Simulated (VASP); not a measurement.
# SiNi with PBEsol + U: from relaxation to properties, part 5 of 10

What structure does SiNi take at this level, and what are its properties? The start is a cell from a database of measured crystal structures.

VASP 6.6.1; PBEsol, DFT+U (Ni d 4 eV), spin-polarised from a ferromagnetic start; plane waves and PAW (Si, Ni).

Still holding for the runs below: The k-mesh is coarse for a metal. A U on the itinerant d states of such a compound is hard to justify; it moves the bands at the Fermi level.

So far. Step 3 (Second relaxation): It ends with a largest force of 0.006 eV/Å and a pressure of 0.01 GPa. The volume moved by only 0.12 %, so the volume is settled. Step 4 (Single point with fields (PBEsol + U)): In this run the pressure is -0.05 GPa, small enough to go on; single stress components reach 0.07 GPa.

## (5) Bands along the symmetry lines (PBEsol + U)

Levels along the symmetry lines show where the bands peak and cross; KPOINTS_OPT computes them in the converged potential.

The input, INCAR:

```
SYSTEM = SiNi
PREC = Accurate
ENCUT = 400
EDIFF = 1E-06
NELM = 100
ISMEAR = 0
SIGMA = 0.05
LREAL = .FALSE.
ALGO = Normal
GGA = PS
NBANDS = 55
ISPIN = 2
MAGMOM = 0 0 0 0 1 1 1 1
LDAU = .TRUE.
LDAUTYPE = 2
LDAUL = -1 2
LDAUU = 0 4
LDAUJ = 0 0
LDAUPRINT = 1
LASPH = .TRUE.
LMAXMIX = 4
LORBIT = 11
LWAVE = .FALSE.
LCHARG = .FALSE.
KPAR = 4
```

The input, POSCAR:

```
SiNi
1.0
    5.0365471044      0.0000000000      0.0000000000
    0.0000000000      3.3064241409      0.0000000000
    0.0000000000      0.0000000000      5.4607462501
Si Ni
4 4
Direct
    0.3197511308      0.7500000000      0.0869212313
    0.1802488692      0.2500000000      0.5869212313
    0.8197511308      0.7500000000      0.4130787687
    0.6802488692      0.2500000000      0.9130787687
    0.0098935867      0.2500000000      0.1872423958
    0.4901064133      0.7500000000      0.6872423958
    0.5098935867      0.2500000000      0.3127576042
    0.9901064133      0.7500000000      0.8127576042
```

The input, KPOINTS:

```
Automatic mesh
0
Gamma
5 7 4
0 0 0
```

The input, KPOINTS_OPT:

```
Line mode
12
Line-mode
Reciprocal
  0.00000000   0.00000000   0.00000000 GAMMA
  0.00000000  -0.50000000   0.00000000 X

  0.00000000  -0.50000000   0.00000000 X
 -0.50000000  -0.50000000   0.00000000 S

 -0.50000000  -0.50000000   0.00000000 S
 -0.50000000   0.00000000   0.00000000 Y

 -0.50000000   0.00000000   0.00000000 Y
  0.00000000   0.00000000   0.00000000 GAMMA

  0.00000000   0.00000000   0.00000000 GAMMA
  0.00000000   0.00000000  -0.50000000 Z

  0.00000000   0.00000000  -0.50000000 Z
  0.00000000  -0.50000000  -0.50000000 U

  0.00000000  -0.50000000  -0.50000000 U
 -0.50000000  -0.50000000  -0.50000000 R

 -0.50000000  -0.50000000  -0.50000000 R
 -0.50000000   0.00000000  -0.50000000 T

 -0.50000000   0.00000000  -0.50000000 T
  0.00000000   0.00000000  -0.50000000 Z

 -0.50000000   0.00000000   0.00000000 Y
 -0.50000000   0.00000000  -0.50000000 T

  0.00000000  -0.50000000  -0.50000000 U
  0.00000000  -0.50000000   0.00000000 X

 -0.50000000  -0.50000000   0.00000000 S
 -0.50000000  -0.50000000  -0.50000000 R
```

The projector-augmented-wave data sets are Si and Ni (PBE family, release 64).

Command:

```bash
mpirun -np 4 vasp_std
```

Log:

```text
[... set-up lines as in an earlier step ...]
 entering main loop
       N       E                     dE             d eps       ncg     rms          rms(c)
DAV:   1     0.358491741449E+03    0.35849E+03   -0.18426E+04  7927   0.101E+03
DAV:   2    -0.441955010941E+01   -0.36291E+03   -0.33000E+03  7936   0.256E+02
DAV:   3    -0.452807207301E+02   -0.40861E+02   -0.38479E+02  8776   0.935E+01
DAV:   4    -0.464166039324E+02   -0.11359E+01   -0.11308E+01  9263   0.163E+01
DAV:   5    -0.464382225168E+02   -0.21619E-01   -0.21615E-01  9283   0.199E+00    0.275E+01
DAV:   6    -0.510266546186E+02   -0.45884E+01   -0.36886E+01  9517   0.926E+01    0.245E+01
DAV:   7    -0.428406657177E+02    0.81860E+01   -0.17146E+01  9829   0.603E+01    0.550E+00
DAV:   8    -0.428356962443E+02    0.49695E-02   -0.76805E-01 10460   0.504E+00    0.305E+00
DAV:   9    -0.427946247089E+02    0.41072E-01   -0.11745E-01 10315   0.368E+00    0.962E-01
DAV:  10    -0.427959029562E+02   -0.12782E-02   -0.11935E-02 11058   0.806E-01    0.452E-01
DAV:  11    -0.427963191978E+02   -0.41624E-03   -0.23714E-03  9341   0.271E-01    0.218E-01
DAV:  12    -0.427965145056E+02   -0.19531E-03   -0.62884E-04 10813   0.245E-01    0.109E-01
DAV:  13    -0.427965683183E+02   -0.53813E-04   -0.23860E-04  9781   0.144E-01    0.244E-02
DAV:  14    -0.427965679993E+02    0.31896E-06   -0.20307E-05  9309   0.332E-02    0.121E-02
DAV:  15    -0.427965678510E+02    0.14832E-06   -0.18247E-06  6399   0.807E-03
   1 F= -.42796568E+02 E0= -.42796524E+02  d E =-.871029E-04  mag=    -0.0001
 Start KPOINTS_OPT (optional k-point list driver)
k-point batch [1-36\144]
       N       E                     dE             ncg
DAV:   1     0.273152992282E+05   -0.19033E+05     7935
DAV:   2     0.145765825051E+05   -0.12739E+05     7928
DAV:   3     0.131094053341E+05   -0.14672E+04     8778
DAV:   4     0.130695766569E+05   -0.39829E+02     9227
DAV:   5     0.130687841185E+05   -0.79254E+00    10472
DAV:   6     0.130687703869E+05   -0.13732E-01     9479
DAV:   7     0.130687694698E+05   -0.91710E-03    11292
DAV:   8     0.130687694640E+05   -0.58021E-05     7395
DAV:   9     0.130687694636E+05   -0.41988E-06     6156
[...]
k-point batch [109-144\144]
       N       E                     dE             ncg
DAV:   1     0.274627996015E+05   -0.26237E+05     7952
DAV:   2     0.146239275131E+05   -0.12839E+05     7943
DAV:   3     0.131489943257E+05   -0.14749E+04     8835
DAV:   4     0.131086138976E+05   -0.40380E+02     9286
DAV:   5     0.131078126163E+05   -0.80128E+00    10624
DAV:   6     0.131077985048E+05   -0.14111E-01     9342
DAV:   7     0.131077975643E+05   -0.94054E-03    11555
DAV:   8     0.131077975561E+05   -0.82144E-05     7389
DAV:   9     0.131077975556E+05   -0.42904E-06     6352
```

Wall time 2.3 min (4 MPI ranks of AMD EPYC 9R45, shared host); peak memory 1.7 GiB.

From OUTCAR (step 5):

```text
   k-points           NKPTS =     36   k-points in BZ     NKDIM =     36   number of bands    NBANDS=     55

   NELECT =      56.0000    total number of electrons

atom =   5  type =  2  l = 2

 onsite density matrix

spin component  1

  0.8686  0.0272 -0.0000 -0.0000 -0.0000
  0.0272  0.8400  0.0000 -0.0000 -0.0000
 -0.0000  0.0000  0.8843 -0.0189  0.0164
 -0.0000 -0.0000 -0.0189  0.8804 -0.0163
 -0.0000 -0.0000  0.0164 -0.0163  0.8935

spin component  2

 occupancies and eigenvectors

  o =  0.8235  v =  0.0000  0.0000  0.0000  0.0000  0.0000 -0.5173  0.8558 -0.0000 -0.0000 -0.0000      0.0000  0.0000  0.0000  0.0000  0.0000  0.0000  0.0000  0.0000  0.0000  0.0000
  o =  0.8236  v = -0.5174  0.8557 -0.0000 -0.0000 -0.0000  0.0000  0.0000  0.0000  0.0000  0.0000      0.0000  0.0000  0.0000  0.0000  0.0000  0.0000  0.0000  0.0000  0.0000  0.0000
  o =  0.8632  v =  0.0000  0.0000  0.0000  0.0000  0.0000  0.0000 -0.0000 -0.6372 -0.7678 -0.0672      0.0000  0.0000  0.0000  0.0000  0.0000  0.0000  0.0000  0.0000  0.0000  0.0000
  o =  0.8632  v =  0.0000 -0.0000 -0.6360 -0.7686 -0.0690  0.0000  0.0000  0.0000  0.0000  0.0000      0.0000  0.0000  0.0000  0.0000  0.0000  0.0000  0.0000  0.0000  0.0000  0.0000
  o =  0.8741  v =  0.0000  0.0000  0.0000  0.0000  0.0000  0.0000  0.0000 -0.5302  0.3733  0.7613      0.0000  0.0000  0.0000  0.0000  0.0000  0.0000  0.0000  0.0000  0.0000  0.0000
  o =  0.8741  v =  0.0000  0.0000 -0.5315  0.3716  0.7612  0.0000  0.0000  0.0000  0.0000  0.0000      0.0000  0.0000  0.0000  0.0000  0.0000  0.0000  0.0000  0.0000  0.0000  0.0000
  o =  0.8850  v =  0.0000  0.0000  0.0000  0.0000  0.0000 -0.8558 -0.5173  0.0000  0.0000  0.0000      0.0000  0.0000  0.0000  0.0000  0.0000  0.0000  0.0000  0.0000  0.0000  0.0000
  o =  0.8850  v = -0.8557 -0.5174  0.0000  0.0000  0.0000  0.0000  0.0000  0.0000  0.0000  0.0000      0.0000  0.0000  0.0000  0.0000  0.0000  0.0000  0.0000  0.0000  0.0000  0.0000
  o =  0.9208  v =  0.0000  0.0000  0.0000  0.0000  0.0000  0.0000  0.0000  0.5594 -0.5207  0.6449      0.0000  0.0000  0.0000  0.0000  0.0000  0.0000  0.0000  0.0000  0.0000  0.0000
  o =  0.9209  v =  0.0000  0.0000  0.5594 -0.5208  0.6449  0.0000  0.0000  0.0000  0.0000  0.0000      0.0000  0.0000  0.0000  0.0000  0.0000  0.0000  0.0000  0.0000  0.0000  0.0000

atom =   6  type =  2  l = 2

 onsite density matrix

spin component  1

  0.8686 -0.0272 -0.0000 -0.0000  0.0000
 -0.0272  0.8400  0.0000 -0.0000  0.0000
 -0.0000  0.0000  0.8843  0.0189  0.0164
 -0.0000 -0.0000  0.0189  0.8804  0.0163
  0.0000  0.0000  0.0164  0.0163  0.8935

spin component  2

 occupancies and eigenvectors

  o =  0.8235  v =  0.0000  0.0000  0.0000  0.0000  0.0000  0.5173  0.8558  0.0000  0.0000 -0.0000      0.0000  0.0000  0.0000  0.0000  0.0000  0.0000  0.0000  0.0000  0.0000  0.0000
  o =  0.8236  v =  0.5174  0.8557  0.0000  0.0000 -0.0000  0.0000  0.0000  0.0000  0.0000  0.0000      0.0000  0.0000  0.0000  0.0000  0.0000  0.0000  0.0000  0.0000  0.0000  0.0000
  o =  0.8632  v =  0.0000  0.0000  0.0000  0.0000  0.0000  0.0000  0.0000  0.6372 -0.7678  0.0672      0.0000  0.0000  0.0000  0.0000  0.0000  0.0000  0.0000  0.0000  0.0000  0.0000
  o =  0.8632  v =  0.0000  0.0000  0.6360 -0.7686  0.0690  0.0000  0.0000  0.0000  0.0000  0.0000      0.0000  0.0000  0.0000  0.0000  0.0000  0.0000  0.0000  0.0000  0.0000  0.0000
  o =  0.8741  v =  0.0000  0.0000  0.0000  0.0000  0.0000  0.0000  0.0000 -0.5302 -0.3733  0.7613      0.0000  0.0000  0.0000  0.0000  0.0000  0.0000  0.0000  0.0000  0.0000  0.0000
  o =  0.8741  v =  0.0000 -0.0000  0.5315  0.3716 -0.7612  0.0000  0.0000  0.0000  0.0000  0.0000      0.0000  0.0000  0.0000  0.0000  0.0000  0.0000  0.0000  0.0000  0.0000  0.0000
  o =  0.8850  v =  0.0000  0.0000  0.0000  0.0000  0.0000 -0.8558  0.5173  0.0000  0.0000 -0.0000      0.0000  0.0000  0.0000  0.0000  0.0000  0.0000  0.0000  0.0000  0.0000  0.0000
[...]
o =  0.9209  v =  0.0000 -0.0000  0.5594  0.5208  0.6449  0.0000  0.0000  0.0000  0.0000  0.0000      0.0000  0.0000  0.0000  0.0000  0.0000  0.0000  0.0000  0.0000  0.0000  0.0000

atom =   8  type =  2  l = 2

 onsite density matrix

spin component  1

  0.8686  0.0272  0.0000 -0.0000 -0.0000
  0.0272  0.8400  0.0000 -0.0000 -0.0000
  0.0000  0.0000  0.8843 -0.0189  0.0164
 -0.0000 -0.0000 -0.0189  0.8804 -0.0163
 -0.0000 -0.0000  0.0164 -0.0163  0.8935

spin component  2

 occupancies and eigenvectors

  o =  0.8235  v =  0.0000  0.0000  0.0000  0.0000  0.0000 -0.5173  0.8558  0.0000 -0.0000 -0.0000      0.0000  0.0000  0.0000  0.0000  0.0000  0.0000  0.0000  0.0000  0.0000  0.0000
  o =  0.8236  v = -0.5174  0.8557  0.0000 -0.0000 -0.0000  0.0000  0.0000  0.0000  0.0000  0.0000      0.0000  0.0000  0.0000  0.0000  0.0000  0.0000  0.0000  0.0000  0.0000  0.0000
  o =  0.8632  v =  0.0000  0.0000  0.0000  0.0000  0.0000  0.0000 -0.0000 -0.6372 -0.7678 -0.0672      0.0000  0.0000  0.0000  0.0000  0.0000  0.0000  0.0000  0.0000  0.0000  0.0000
  o =  0.8632  v =  0.0000 -0.0000 -0.6360 -0.7686 -0.0690  0.0000  0.0000  0.0000  0.0000  0.0000      0.0000  0.0000  0.0000  0.0000  0.0000  0.0000  0.0000  0.0000  0.0000  0.0000
  o =  0.8741  v =  0.0000  0.0000  0.0000  0.0000  0.0000  0.0000  0.0000 -0.5302  0.3733  0.7613      0.0000  0.0000  0.0000  0.0000  0.0000  0.0000  0.0000  0.0000  0.0000  0.0000
  o =  0.8741  v =  0.0000  0.0000 -0.5315  0.3716  0.7612  0.0000  0.0000  0.0000  0.0000  0.0000      0.0000  0.0000  0.0000  0.0000  0.0000  0.0000  0.0000  0.0000  0.0000  0.0000
  o =  0.8850  v =  0.0000  0.0000  0.0000  0.0000  0.0000 -0.8558 -0.5173 -0.0000  0.0000  0.0000      0.0000  0.0000  0.0000  0.0000  0.0000  0.0000  0.0000  0.0000  0.0000  0.0000
  o =  0.8850  v = -0.8557 -0.5174 -0.0000  0.0000  0.0000  0.0000  0.0000  0.0000  0.0000  0.0000      0.0000  0.0000  0.0000  0.0000  0.0000  0.0000  0.0000  0.0000  0.0000  0.0000
  o =  0.9208  v =  0.0000  0.0000  0.0000  0.0000  0.0000  0.0000  0.0000  0.5594 -0.5207  0.6449      0.0000  0.0000  0.0000  0.0000  0.0000  0.0000  0.0000  0.0000  0.0000  0.0000
  o =  0.9209  v =  0.0000  0.0000  0.5594 -0.5208  0.6449  0.0000  0.0000  0.0000  0.0000  0.0000      0.0000  0.0000  0.0000  0.0000  0.0000  0.0000  0.0000  0.0000  0.0000  0.0000

 E-fermi :  10.9101

 spin component 1
 k-point     1 :       0.0000    0.0000    0.0000
  band No.  band energies     occupation
    ...
     24       8.3714      1.00000
     25       8.9480      1.00000
     26       9.4792      1.00000
     27       9.7517      1.00000
     28       9.8902      1.00000
     29      11.6002      0.00000
     30      12.3108      0.00000
     31      14.5622      0.00000
     32      15.1154      0.00000
     33      15.1500      0.00000
    ...

 k-point     2 :       0.2000    0.0000    0.0000
  band No.  band energies     occupation
    ...
     24       8.4375      1.00000
     25       8.7166      1.00000
     26       9.1515      1.00000
     27       9.9062      1.00000
     28      10.3971      1.00000
     29      12.7849      0.00000
     30      12.8523      0.00000
     31      14.0886      0.00000
     32      15.1287      0.00000
     33      15.3896      0.00000
    ...

  Total       -0.0271930     -0.0179463     -0.0418622      0.0000000      0.0000000      0.0000000
  in kB       -0.4790985     -0.3161847     -0.7375464      0.0000000      0.0000000      0.0000000
  external PRESSURE =      -0.5109432 kB  Pullay stress =       0.0000000 kB

 POSITION                                       TOTAL-FORCE (eV/Angst)
 -----------------------------------------------------------------------------------
      1.61044      2.47982      0.47465         0.002280     -0.000000      0.005085
      0.90783      0.82661      3.20503        -0.002280     -0.000000      0.005085
      4.12872      2.47982      2.25572         0.002280     -0.000000     -0.005085
      3.42611      0.82661      4.98609        -0.002280     -0.000000     -0.005085
      0.04983      0.82661      1.02248         0.003543      0.000000     -0.004635
      2.46844      2.47982      3.75286        -0.003543      0.000000     -0.004635
      2.56810      0.82661      1.70789         0.003543     -0.000000      0.004635
      4.98672      2.47982      4.43826        -0.003543      0.000000      0.004635
 -----------------------------------------------------------------------------------
    total drift:                                0.000000      0.000000      0.000000

  FREE ENERGIE OF THE ION-ELECTRON SYSTEM (eV)
  ---------------------------------------------------
  free  energy   TOTEN  =       -42.7965678510 eV

  energy  without entropy=      -42.7964807481  energy(sigma->0) =      -42.79652430

[... 11 parts as in an earlier step ...]

[... 11 further parts left out ...]
```

This step gave:

* bands: 55

Both spin channels agree. Electronic bands along the path, in eV, zero at the Fermi level; # counts the bands kept in this run:

```csv
point,#25,#26,#27,#28,#29,#30,#31,#32
Γ,-1.96,-1.43,-1.16,-1.02,0.69,1.40,3.65,4.21
0.45 of the way,-2.24,-1.35,-1.22,-0.78,0.47,0.81,1.66,1.77
X,-2.41,-2.41,-1.50,-1.50,-0.81,-0.81,2.28,2.28
0.45 of the way,-2.28,-2.28,-1.90,-1.90,-0.02,-0.02,1.30,1.30
S,-2.08,-2.08,-2.08,-2.08,0.54,0.54,0.54,0.54
0.55 of the way,-1.92,-1.92,-1.05,-1.05,1.59,1.59,2.46,2.46
Y,-2.41,-2.41,1.21,1.21,1.25,1.25,4.07,4.07
0.45 of the way,-2.32,-1.98,-0.67,-0.15,2.25,2.62,2.78,4.15
Γ,-1.96,-1.43,-1.16,-1.02,0.69,1.40,3.65,4.21
0.45 of the way,-1.68,-1.67,-1.26,-0.39,1.15,2.11,2.74,3.84
Z,-1.62,-1.62,-0.23,-0.23,1.09,1.09,3.60,3.60
0.55 of the way,-1.83,-1.83,-1.34,-1.34,0.57,0.57,2.36,2.36
U,-2.45,-2.45,-2.02,-2.02,0.18,0.18,1.43,1.43
0.55 of the way,-2.45,-2.45,-2.43,-2.43,1.56,1.56,2.40,2.40
R,-2.44,-2.44,-2.44,-2.44,2.88,2.88,2.88,2.88
0.45 of the way,-1.39,-1.39,-0.73,-0.73,1.09,1.09,1.77,1.77
T,-0.82,-0.82,0.89,0.89,2.54,2.54,3.01,3.01
0.45 of the way,-0.88,-0.88,-0.11,-0.11,1.63,1.63,3.00,3.00
Z,-1.62,-1.62,-0.23,-0.23,1.09,1.09,3.60,3.60
jump to Y,-2.41,-2.41,1.21,1.21,1.25,1.25,4.07,4.07
0.45 of the way,-2.03,-2.03,1.23,1.23,1.61,1.61,3.61,3.61
T,-0.82,-0.82,0.89,0.89,2.54,2.54,3.01,3.01
jump to U,-2.45,-2.45,-2.02,-2.02,0.18,0.18,1.43,1.43
0.55 of the way,-2.43,-2.43,-1.75,-1.75,-0.42,-0.42,1.81,1.81
X,-2.41,-2.41,-1.50,-1.50,-0.81,-0.81,2.28,2.28
jump to S,-2.08,-2.08,-2.08,-2.08,0.54,0.54,0.54,0.54
```

Of the projections kept (Si, Ni), the largest for each band there, as a share of the weight inside these atoms' spheres; weight between the spheres isn't counted:

```csv
point,#25,#26,#27,#28,#29,#30,#31,#32
Γ,Ni 0.79,Ni 0.93,Ni 0.82,Si 0.53,Ni 0.83,Ni 0.72,Si 0.54,Ni 0.72
X,Ni 0.85,Ni 0.85,Ni 0.81,Ni 0.81,Ni 0.91,Ni 0.91,Ni 0.73,Ni 0.73
S,Ni 0.92,Ni 0.92,Ni 0.92,Ni 0.92,Ni 0.81,Ni 0.81,Ni 0.81,Ni 0.81
Y,Ni 0.99,Ni 0.99,Ni 0.65,Ni 0.65,Ni 0.60,Ni 0.60,Si 0.53,Si 0.53
Γ,Ni 0.79,Ni 0.93,Ni 0.82,Si 0.53,Ni 0.83,Ni 0.72,Si 0.54,Ni 0.72
Z,Ni 0.87,Ni 0.87,Ni 0.78,Ni 0.78,Ni 0.61,Ni 0.61,Si 0.50,Si 0.50
```

There is no gap at this level.

Of the bands kept, 4 cross the Fermi level on this path.

[end of part 5 of 10]

[Lines on the potential files, build, host, timing and source positions are cut from VASP's logs without a mark.]

[Logs are printed without paths, hosts, clocks, repeated set-up lines and the standing remarks that a program may print on its own settings, such as how far it seeks lower states.]

[Hosts, paths, dates, database ids (printed as entryN), source tags and the programs' standing remarks are cut or masked in the printed files.]

[A measured line is paired with the nearest computed mode of its activity, which favours agreement.]

[In band tables of VASP the shares of atoms and orbitals are scaled to a sum of 1 inside the atoms' spheres.]
